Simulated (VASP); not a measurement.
# YTi: structure and properties in VASP

What structure does YTi take at this level, and what are its properties? The steps: relaxing cell and atoms (PW91 + D4), second relaxation, density, ELF and potential (PW91 + D4), bands along the symmetry lines (PW91 + D4), density of states (PW91 + D4), core levels (PW91 + D4), bands along the symmetry lines (PW91 + D4 + SOC), vibrations at Γ (PW91 + D4) and band structure (PW91 + D4), changed input. The cell is generated by rule, not measured, and may not be a known phase. Left out of this account: 1 further run (elastic: elastic constants of a metal on too coarse a mesh).

Calculated with VASP 6.6.1; PW91 with D4; plane waves and PAW (Y_sv, Ti_sv), in the first sound run; inputs show where later runs differ.

Report form: the programs' logs are mostly left out.

**1. The structure**

Before any relaxation, the start is as follows. The structure is cubic, space group Pm-3m (No. 221). The conventional cell has a = 3.567 Å, b = 3.567 Å, c = 3.567 Å, α = 90.00°, β = 90.00°, γ = 90.00°. Y has 8 Ti at 3.09 Å nearest. Nearest to Ti lie 8 Y at 3.09 Å. Farther neighbours are not listed.

**2. Relaxing cell and atoms (PW91 + D4)**

Properties are meant for the cell that this level of theory prefers, so cell and atoms are relaxed first (ISIF = 3) until forces and stress are small; EDIFFG sets the threshold. PW91 is the forerunner of PBE and gives much the same. A dispersion term adds the long-range attraction that semilocal functionals lack. D4 lets the coefficients depend on atomic charges too.

File INCAR:

```
SYSTEM = YTi
PREC = Accurate
ENCUT = 400
EDIFF = 1E-06
NELM = 100
ISMEAR = 1
SIGMA = 0.2
LREAL = .FALSE.
ALGO = Normal
GGA = 91
IVDW = 13
VDW_S6 = 1
VDW_S8 = 0.77283111
VDW_A1 = 0.39581542
VDW_A2 = 4.93405761
LORBIT = 11
LWAVE = .FALSE.
LCHARG = .FALSE.
IBRION = 2
NSW = 60
ISIF = 3
EDIFFG = -0.01
```

File POSCAR:

```
YTi
1.0
    3.5666608800      0.0000000000      0.0000000000
    0.0000000000      3.5666608800      0.0000000000
    0.0000000000      0.0000000000      3.5666608800
Y Ti
1 1
Direct
    0.5000000000      0.5000000000      0.5000000000
    0.0000000000      0.0000000000      0.0000000000
```

File KPOINTS:

```
Automatic mesh
0
Gamma
6 6 6
0 0 0
```

Potentials, in the order of the species: Y_sv and Ti_sv (PBE family, release 64).

Run with:

```
mpirun -np 1 vasp_std
```

It took 12 s on 1 MPI rank of Intel Xeon 6975P-C (Granite Rapids), shared host; peak memory 0.15 GiB.

This run has no spin polarisation. Its electron count is odd, so without a moment it is a metal by construction. The k-mesh is coarse for a metal. The PAW data sets were made with PBE, which is usual practice but a small mismatch for other functionals. Dispersion corrections of this kind ignore metallic screening and tend to overbind metals. The run keeps the 48 symmetry operations of its start, so it cannot find a distortion of lower symmetry.

The steps of the relaxation:

| step | energy less that of the first step (eV) | largest force (eV/Å) | pressure (GPa) | volume (Å³) |
| --- | --- | --- | --- | --- |
| 1 | 0.0000 | 0.0000 | 1.37 | 45.37 |
| 2 | -0.0043 | 0.0000 | -0.28 | 46.66 |
| 3 | -0.0045 | 0.0000 | -0.01 | 46.43 |

| conventional cell, symmetrised | before | after | change |
| --- | --- | --- | --- |
| a (Å) | 3.567 | 3.594 | +0.8 % |
| b (Å) | 3.567 | 3.594 | +0.8 % |
| c (Å) | 3.567 | 3.594 | +0.8 % |
| volume (Å³/atom) | 22.69 | 23.22 | +2.3 % |

Final coordinates:

```xyz
2
Lattice="3.5943 0.0000 0.0000 0.0000 3.5943 0.0000 0.0000 0.0000 3.5943" Properties=species:S:1:pos:R:3 pbc="T T T"
Y     1.7971    1.7971    1.7971
Ti    0.0000    0.0000    0.0000
```

This step gave:

| Property | Result |
| --- | --- |
| electrons | 23 |
| bands | 15 |
| irreducible k-points | 20 |
| symmetry operations | 48 |
| free energy (TOTEN) | -13.79 eV |
| energy at zero smearing | -13.79 eV |
| Fermi energy | 5.211 eV |
| pressure | -0.009849 GPa |
| metallic | yes |
| SCF cycles over all ionic steps | 33 |

It ends with forces that vanish by symmetry and a pressure of -0.01 GPa.

**3. Second relaxation**

The basis stayed that of the start cell while the cell moved. A rerun from the cell reached resets it; the error of the finite cutoff stays. The mesh changes with the cell too.

INCAR is that of step 2.

File POSCAR:

```
YTi
1.0
    3.5942901589      0.0000000000      0.0000000000
    0.0000000000      3.5942901589      0.0000000000
    0.0000000000      0.0000000000      3.5942901589
Y Ti
1 1
Direct
    0.5000000000      0.5000000000      0.5000000000
    0.0000000000      0.0000000000      0.0000000000
```

File KPOINTS:

```
Automatic mesh
0
Gamma
5 5 5
0 0 0
```

Run with:

```
mpirun -np 1 vasp_std
```

Elapsed: 7.4 s, on 1 MPI rank; peak memory 0.14 GiB.

The steps of the relaxation:

| step | energy less that of the first step (eV) | largest force (eV/Å) | pressure (GPa) | volume (Å³) |
| --- | --- | --- | --- | --- |
| 1 | 0.0000 | 0.0000 | -0.42 | 46.43 |
| 2 | -0.0004 | 0.0000 | 0.14 | 46.03 |
| 3 | -0.0004 | 0.0000 | 0.00 | 46.13 |

| conventional cell, symmetrised | before | after | change |
| --- | --- | --- | --- |
| a (Å) | 3.594 | 3.586 | -0.2 % |
| b (Å) | 3.594 | 3.586 | -0.2 % |
| c (Å) | 3.594 | 3.586 | -0.2 % |
| volume (Å³/atom) | 23.22 | 23.06 | -0.7 % |

Final coordinates:

```
Y Ti
1.0
     3.58635    0.00000    0.00000
     0.00000    3.58635    0.00000
     0.00000    0.00000    3.58635
Y Ti
1 1
Direct
  0.50000 0.50000 0.50000
  0.00000 0.00000 0.00000
```

This step gave:

* irreducible k-points: 10
* free energy (TOTEN): -13.85 eV
* energy at zero smearing: -13.85 eV
* Fermi energy: 5.304 eV
* pressure: 0.004754 GPa

It ends with forces that vanish by symmetry and a pressure of 0.00 GPa.

**4. Density, ELF and potential (PW91 + D4)**

A single point on the relaxed cell gives a clean self-consistent state, with density, ELF and potential written out.

INCAR, as its differences from that of step 3:

```diff
@@ -17,6 +17,5 @@
 LWAVE = .FALSE.
-LCHARG = .FALSE.
-IBRION = 2
-NSW = 60
-ISIF = 3
-EDIFFG = -0.01
+LCHARG = .TRUE.
+ISIF = 2
+LELF = .TRUE.
+LVHAR = .TRUE.
```

File POSCAR:

```
YTi
1.0
    3.5863537839      0.0000000000      0.0000000000
    0.0000000000      3.5863537839      0.0000000000
    0.0000000000      0.0000000000      3.5863537839
Y Ti
1 1
Direct
    0.5000000000      0.5000000000      0.5000000000
    0.0000000000      0.0000000000      0.0000000000
```

File KPOINTS:

```
Automatic mesh
0
Gamma
6 6 6
0 0 0
```

Run with:

```
mpirun -np 1 vasp_std
```

Run time: 5.2 s. Hardware: 1 MPI rank; peak memory 0.14 GiB.

This step gave:

```
SCF cycles              : 15
irreducible k-points    : 20
free energy (TOTEN)     : -13.80 eV
energy at zero smearing : -13.79 eV
Fermi energy            : 5.259 eV
pressure                : 0.3894 GPa
```

Valence electrons inside each PAW sphere by angular momentum. Sphere charges, by row:

| atom | s (e) | p (e) | d (e) | f (e) | tot (e) |
| --- | --- | --- | --- | --- | --- |
| Y1 | 2.295 | 6.263 | 1.185 | 0.022 | 9.765 |
| Ti2 | 2.232 | 6.07 | 1.88 | 0 | 10.18 |

ELF in the ac plane at fractional y = 0.000, with atoms of Ti within 0.2 Å of it. It is the smooth field of the valence electrons, not physical close to the nuclei.

Ten even steps from '_' (0.13) to '@' (0.97), each cell a mean:
```
@@%%++..__::++**++..__::++%%
**++::____::++**++::____::++
::..____..--++++==::______..
______..::----------::______
::::------::::::::--------::
******++--::......::==++****
******++--::......::==++****
--======--::::..::::--======
______..::----------::..____
....____..--==++==--______..
++--..____::++**++::____::==
@@##==..__::++**++..__::++%%
@@@@**::__::++**==..__--**@@
```
Columns run along a (3.6 Å), rows up along c (3.6 Å). Atoms in or near the plane, at fractional coordinates: Ti at (0.00, 0.00).

Valence density in the ac plane at fractional y = 0.000, with atoms of Ti within 0.2 Å of it. It is the smooth field of the valence electrons, not physical close to the nuclei.

Ten steps, logarithmic in the rise over the least value, from '0' (0 e/Å³) to '9' (14 e/Å³), each cell a mean:
```
98741000002578
77521000001357
44210000000134
11100000000011
00000000000000
00000000000000
00000000000000
00000000000000
11000000000011
33210000000123
76421000001356
98631000002478
99741000012579
```
Columns run along a (3.6 Å), rows up along c (3.6 Å). Atoms in or near the plane, at fractional coordinates: Ti at (0.00, 0.00).

Electrostatic potential energy in the ac plane at fractional y = 0.000, with atoms of Ti within 0.2 Å of it. With pseudopotentials it is smooth inside the atoms' cores, unlike the true potential.

Ten even steps from '_' (-60 eV) to '@' (3 eV), each cell a mean:
```
____::++%%@@@@@@@@@@%%==..__
..::==##@@@@@@@@@@@@%%**--..
++++##%%@@@@@@@@@@@@@@%%**++
%%%%@@@@@@@@@@@@@@@@@@@@@@%%
@@@@@@@@@@@@@@@@@@@@@@@@@@@@
@@@@@@@@@@@@@@@@@@@@@@@@@@@@
@@@@@@@@@@@@@@@@@@@@@@@@@@@@
@@@@@@@@@@@@@@@@@@@@@@@@@@@@
%%@@@@@@@@@@@@@@@@@@@@@@@@@@
****%%@@@@@@@@@@@@@@@@%%##**
::--++##@@@@@@@@@@@@%%##==::
____::**%%@@@@@@@@@@%%++::__
____..++%%@@@@@@@@@@##==..__
```
Columns run along a (3.6 Å; values clipped at the 3rd and 97th percentile), rows up along c (3.6 Å). Atoms in or near the plane, at fractional coordinates: Ti at (0.00, 0.00).

In this run the pressure is 0.39 GPa, with stress components up to 0.39 GPa and forces up to 0.000 eV/Å, so either the cell is not fully relaxed at these settings or the loop stopped before the stress settled.

**5. Bands along the symmetry lines (PW91 + D4)**

The mesh alone shows little of the dispersion and can miss band extrema, so KPOINTS_OPT adds a path through the symmetry points after the self-consistent cycle.

INCAR, as its differences from that of step 4:

```diff
@@ -17,5 +17,2 @@
 LWAVE = .FALSE.
-LCHARG = .TRUE.
-ISIF = 2
-LELF = .TRUE.
-LVHAR = .TRUE.
+LCHARG = .FALSE.
```

POSCAR is that of step 4.

KPOINTS is that of step 4.

File KPOINTS_OPT:

```
Line mode
16
Line-mode
Reciprocal
  0.00000000   0.00000000   0.00000000 GAMMA
  0.00000000   0.50000000   0.00000000 X

  0.00000000   0.50000000   0.00000000 X
  0.50000000   0.50000000   0.00000000 M

  0.50000000   0.50000000   0.00000000 M
  0.00000000   0.00000000   0.00000000 GAMMA

  0.00000000   0.00000000   0.00000000 GAMMA
  0.50000000   0.50000000   0.50000000 R

  0.50000000   0.50000000   0.50000000 R
  0.00000000   0.50000000   0.00000000 X

  0.50000000   0.50000000   0.00000000 M
  0.50000000   0.50000000   0.50000000 R
```

Run with:

```
mpirun -np 1 vasp_std
```

Wall time 13 s (1 MPI rank); peak memory 0.15 GiB.

The electronic bands at the labelled points (eV, zero at the Fermi level; # counts the bands kept):

| point | #1 | #2 | #3 | #4 | #5 |
| --- | --- | --- | --- | --- | --- |
| Γ | -5.23 | -1.84 | -1.84 | 0.97 | 0.97 |
| 0.47 of the way | -4.39 | -1.44 | -1.38 | 0.89 | 0.89 |
| X | -2.36 | -1.98 | -0.23 | 0.74 | 0.88 |
| 0.47 of the way | -2.10 | -1.98 | -0.10 | 0.33 | 0.36 |
| M | -2.53 | -1.90 | -0.21 | -0.21 | 1.34 |
| 0.47 of the way | -3.32 | -1.34 | -0.59 | 0.29 | 0.45 |
| Γ | -5.23 | -1.84 | -1.84 | 0.97 | 0.97 |
| 0.47 of the way | -2.99 | -0.73 | -0.73 | 0.04 | 0.16 |
| R | -0.65 | -0.65 | -0.65 | -0.08 | -0.08 |
| 0.47 of the way | -1.64 | -1.10 | -0.62 | -0.12 | 0.01 |
| X | -2.36 | -1.98 | -0.23 | 0.74 | 0.88 |
| jump to M | -2.53 | -1.90 | -0.21 | -0.21 | 1.34 |
| 0.53 of the way | -1.68 | -0.91 | -0.45 | -0.45 | 0.43 |
| R | -0.65 | -0.65 | -0.65 | -0.08 | -0.08 |

Of the projections kept (Y, Ti), the largest for each band there; the rest of the weight can lie on other orbitals:

| point | #1 | #2 | #3 | #4 | #5 |
| --- | --- | --- | --- | --- | --- |
| Γ | Y 0.59 | Ti 0.56 | Ti 0.56 | Ti 0.84 | Ti 0.84 |
| X | Y 0.80 | Y 0.51 | Ti 0.97 | Y 1.00 | Ti 0.92 |
| M | Y 0.53 | Ti 0.55 | Ti 0.70 | Ti 0.70 | Y 0.77 |
| Γ | Y 0.59 | Ti 0.56 | Ti 0.56 | Ti 0.84 | Ti 0.84 |
| R | Y 0.82 | Y 0.82 | Y 0.82 | Ti 0.76 | Ti 0.76 |
| X | Y 0.80 | Y 0.51 | Ti 0.97 | Y 1.00 | Ti 0.92 |

At these settings, which differ from those of the relaxation, the cell is under a pressure of 0.4 GPa.

**6. Density of states (PW91 + D4)**

Here the states are counted by energy and projected on the atoms. The mesh is finer than in the run before.

INCAR, as its differences from that of step 5:

```diff
@@ -5,3 +5,3 @@
 NELM = 100
-ISMEAR = 1
+ISMEAR = -5
 SIGMA = 0.2
@@ -18 +18,2 @@
 LCHARG = .FALSE.
+NEDOS = 2001
```

POSCAR is that of step 5.

File KPOINTS:

```
Automatic mesh
0
Gamma
8 8 8
0 0 0
```

Run with:

```
mpirun -np 1 vasp_std
```

It took 8.8 s on 1 MPI rank; peak memory 0.16 GiB.

With tetrahedra the forces and stress of a metal are not exact derivatives of the energy.

This step gave:

| Property | Result |
| --- | --- |
| irreducible k-points | 35 |
| free energy (TOTEN) | -13.82 eV |
| Fermi energy | 5.315 eV |
| pressure | 0.1795 GPa |
| DOS at the Fermi level | 4.661 states/eV/cell |

The density of states has structure finer than the step of the table below, so its rows give means over 0.5 eV, whole bins alone (the curve runs from -12.0 to 1.34 eV). Peaks (eV: height): total -1.39: 3.92, -0.64: 5.45, -0.34: 4.45, 0.32: 7.47; Ti d -1.36: 1.09, -0.64: 1.66, 0.32: 3.57, 1.14: 1.30; Y d -1.36: 0.731, -0.64: 1.40, -0.34: 0.882, 0.32: 0.995; Y p -1.43: 0.242, -0.34: 0.231, 0.02: 0.638, 0.32: 0.766.

States under -12.0 eV and over 1.3 eV are left out. The density of states by energy, zero at the Fermi level; means over each step; values in states/eV/cell:

| energy (eV) | total | Ti d | Y d | Y p |
| --- | --- | --- | --- | --- |
| -5.5 | 5.4e-5 | 0 | 0 | 0 |
| -5.0 | 0.0744 | 2.1e-5 | 5.4e-5 | 0.00167 |
| -4.5 | 0.180 | 5.6e-4 | 9.8e-4 | 0.00780 |
| -4.0 | 0.277 | 0.00233 | 0.00392 | 0.0177 |
| -3.5 | 0.385 | 0.00711 | 0.0111 | 0.0312 |
| -3.0 | 0.580 | 0.0208 | 0.0339 | 0.0506 |
| -2.5 | 1.29 | 0.104 | 0.183 | 0.0957 |
| -2.0 | 1.39 | 0.193 | 0.238 | 0.102 |
| -1.5 | 2.94 | 0.767 | 0.544 | 0.168 |
| -1.0 | 1.72 | 0.549 | 0.320 | 0.0901 |
| -0.5 | 3.55 | 1.30 | 0.752 | 0.140 |
| 0.0 | 4.60 | 2.26 | 0.714 | 0.400 |
| 0.5 | 5.54 | 2.89 | 0.693 | 0.494 |
| 1.0 | 1.66 | 1.07 | 0.153 | 0.0933 |

The finer mesh and the other smearing move the Fermi level by +0.06 eV from the 6×6×6 run, one measure of the sampling error in the zero of the bands above. Of the states within 0.3 eV of the Fermi level, the largest shares in the PAW spheres are Ti d 49 %, Y d 16 % and Y p 8 %. The rest lies in smaller channels or between the spheres.

**7. Core levels (PW91 + D4)**

ICORELEVEL = 1 prints the core eigenvalues in the potential of the ground state.

INCAR, as its differences from that of step 6:

```diff
@@ -5,3 +5,3 @@
 NELM = 100
-ISMEAR = -5
+ISMEAR = 1
 SIGMA = 0.2
@@ -18,2 +18,2 @@
 LCHARG = .FALSE.
-NEDOS = 2001
+ICORELEVEL = 1
```

POSCAR is that of step 6.

File KPOINTS:

```
Automatic mesh
0
Gamma
6 6 6
0 0 0
```

Run with:

```
mpirun -np 1 vasp_std
```

Wall time 6 s (1 MPI rank); peak memory 0.14 GiB.

These are scalar-relativistic Kohn-Sham levels of the ground state, with no core hole, so they are not binding energies.

Numbers from this step:

```
irreducible k-points : 20
free energy (TOTEN)  : -13.80 eV
Fermi energy         : 5.259 eV
pressure             : 0.3894 GPa
```

Kohn-Sham core levels, initial state. Core levels, by row:

| atom | shell | level below the Fermi level (eV) |
| --- | --- | --- |
| Y1 | 1s | 16858 |
| Y1 | 2s | 2305 |
| Y1 | 2p | 2051 |
| Y1 | 3s | 362.5 |
| Y1 | 3p | 280.3 |
| Y1 | 3d | 144.8 |
| Ti2 | 1s | 4863 |
| Ti2 | 2s | 531.3 |
| Ti2 | 2p | 438.6 |

At these settings, which differ from those of the relaxation, the cell is under a pressure of 0.4 GPa.

**8. Bands along the symmetry lines (PW91 + D4 + SOC)**

This step: PW91 with D4, spin-orbit coupling; plane waves and PAW (Y_sv, Ti_sv); invented cell (VASP 6.6.1).

Levels along the symmetry lines show where the bands peak and cross; KPOINTS_OPT computes them in the converged potential. Spin-orbit coupling needs spinors and the noncollinear program, where each band holds one electron.

INCAR, as its differences from that of step 7:

```diff
@@ -15,2 +15,9 @@
 VDW_A2 = 4.93405761
+LNONCOLLINEAR = .TRUE.
+MAGMOM = 0 0 0 0 0 0
+NBANDS = 34
+GGA_COMPAT = .FALSE.
+LASPH = .TRUE.
+LSORBIT = .TRUE.
+LMAXMIX = 4
 LORBIT = 11
@@ -18,2 +25 @@
 LCHARG = .FALSE.
-ICORELEVEL = 1
```

POSCAR is that of step 7.

File KPOINTS:

```
Automatic mesh
0
Gamma
5 5 5
0 0 0
```

KPOINTS_OPT is that of step 5.

Run with:

```
mpirun -np 1 vasp_ncl
```

It took 88 s on 1 MPI rank; peak memory 0.22 GiB.

LASPH is switched on together with spin-orbit coupling, so the change from the scalar run holds both.

Numbers from this step:

- SCF cycles: 16
- bands: 34
- irreducible k-points: 10
- free energy (TOTEN): -13.90 eV
- energy at zero smearing: -13.91 eV
- Fermi energy: 5.306 eV
- pressure: -0.05311 GPa

On-site spin-orbit energy by atom:

| atom | on-site spin-orbit energy (eV) |
| --- | --- |
| Y1 | -0.101 |
| Ti2 | -0.011 |

The electronic bands at the labelled points (eV, zero at the Fermi level; # counts the bands kept):

| point | #5 | #6 | #7 | #8 | #9 | #10 | #11 | #12 |
| --- | --- | --- | --- | --- | --- | --- | --- | --- |
| Γ | -1.88 | -1.88 | 0.93 | 0.93 | 0.93 | 0.93 | 0.96 | 0.96 |
| 0.47 of the way | -1.42 | -1.42 | 0.85 | 0.85 | 0.87 | 0.87 | 1.14 | 1.14 |
| X | -0.27 | -0.27 | 0.70 | 0.70 | 0.83 | 0.83 | 0.87 | 0.87 |
| 0.47 of the way | -0.14 | -0.14 | 0.30 | 0.30 | 0.32 | 0.32 | 0.37 | 0.37 |
| M | -0.25 | -0.25 | -0.25 | -0.25 | 1.24 | 1.24 | 1.36 | 1.36 |
| 0.47 of the way | -0.63 | -0.63 | 0.25 | 0.25 | 0.42 | 0.42 | 0.89 | 0.89 |
| Γ | -1.88 | -1.88 | 0.93 | 0.93 | 0.93 | 0.93 | 0.96 | 0.96 |
| 0.47 of the way | -0.76 | -0.76 | 0.01 | 0.01 | 0.12 | 0.12 | 0.13 | 0.13 |
| R | -0.69 | -0.69 | -0.18 | -0.18 | -0.08 | -0.08 | -0.08 | -0.08 |
| 0.47 of the way | -0.66 | -0.66 | -0.15 | -0.15 | -0.03 | -0.03 | 0.17 | 0.17 |
| X | -0.27 | -0.27 | 0.70 | 0.70 | 0.83 | 0.83 | 0.87 | 0.87 |
| jump to M | -0.25 | -0.25 | -0.25 | -0.25 | 1.24 | 1.24 | 1.36 | 1.36 |
| 0.53 of the way | -0.49 | -0.49 | -0.49 | -0.49 | 0.36 | 0.36 | 0.43 | 0.43 |
| R | -0.69 | -0.69 | -0.18 | -0.18 | -0.08 | -0.08 | -0.08 | -0.08 |

Of the projections kept (Y, Ti), the largest for each band there; the rest of the weight can lie on other orbitals:

| point | #5 | #6 | #7 | #8 | #9 | #10 | #11 | #12 |
| --- | --- | --- | --- | --- | --- | --- | --- | --- |
| Γ | Ti 0.55 | Ti 0.55 | Ti 0.84 | Ti 0.84 | Ti 0.84 | Ti 0.84 | Ti 0.84 | Ti 0.84 |
| X | Ti 0.97 | Ti 0.97 | Y 1.00 | Y 1.00 | Ti 0.91 | Ti 0.91 | Ti 0.92 | Ti 0.92 |
| M | Ti 0.70 | Ti 0.70 | Ti 0.69 | Ti 0.69 | Y 0.78 | Y 0.78 | Y 0.76 | Y 0.76 |
| Γ | Ti 0.55 | Ti 0.55 | Ti 0.84 | Ti 0.84 | Ti 0.84 | Ti 0.84 | Ti 0.84 | Ti 0.84 |
| R | Y 0.82 | Y 0.82 | Ti 0.73 | Ti 0.73 | Ti 0.77 | Ti 0.77 | Ti 0.77 | Ti 0.77 |
| X | Ti 0.97 | Ti 0.97 | Y 1.00 | Y 1.00 | Ti 0.91 | Ti 0.91 | Ti 0.92 | Ti 0.92 |

There is no gap at this level.

(Part 1 of 2 ends here.)

[Lines on the potential files, build, host, timing and source positions are cut from VASP's logs without a mark.]

[Logs are printed without paths, hosts, clocks, repeated set-up lines and the standing remarks that a program may print on its own settings, such as how far it seeks lower states.]

[Hosts, paths, dates, database ids (printed as entryN), source tags and the programs' standing remarks are cut or masked in the printed files.]

[A measured line is paired with the nearest computed mode of its activity, which favours agreement.]

[In band tables of VASP the shares of atoms and orbitals are scaled to a sum of 1 inside the atoms' spheres.]
